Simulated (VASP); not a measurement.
Collinear spin orders of SrVO$_{3}$ (space group Pm-3m), each at the geometry relaxed in the ferromagnetic state (one order's cell is shown).

Data:

```
CELL_PARAMETERS angstrom
      3.89702     0.00000     0.00000
      0.00000     3.89702     0.00000
      0.00000     0.00000     3.89702
ATOMIC_POSITIONS crystal
  Sr 0.00000 0.00000 0.00000
  V  0.50000 0.50000 0.50000
  O  0.50000 0.00000 0.50000
  O  0.00000 0.50000 0.50000
  O  0.50000 0.50000 0.00000
```

Method: PBE GGA + U (Dudarev), VASP's PBE PAW potentials (set 64) (plane waves; VASP 6.6.1). Numerical set-up: 520 eV cut-off, 8×8×8 Γ-centred mesh, Gaussian smearing of 0.050 eV, potentials Sr_sv V_sv O, U − J: V 3.25 eV.

The cells have different k-meshes, which leaves a few meV/atom of noise. The run has a spin-polarised start.

### Question
Which of these orders lies lowest, and by how much: ferromagnetic; moments alternating along a1 (doubled cell)?

### Answer
The order «ferromagnetic» lies lowest, by 12.6 meV/atom.
```
order                                        energy over the lowest (meV/atom)  largest site moment (μB)
-------------------------------------------  ---------------------------------  ------------------------
ferromagnetic                                                              0.0                      1.13
moments alternating along a1 (doubled cell)                               12.6                      1.01
```

The structure comes from a computed database's SrVO3 entry (Pm-3m); how it stands against other phases isn't given here. It was relaxed first.
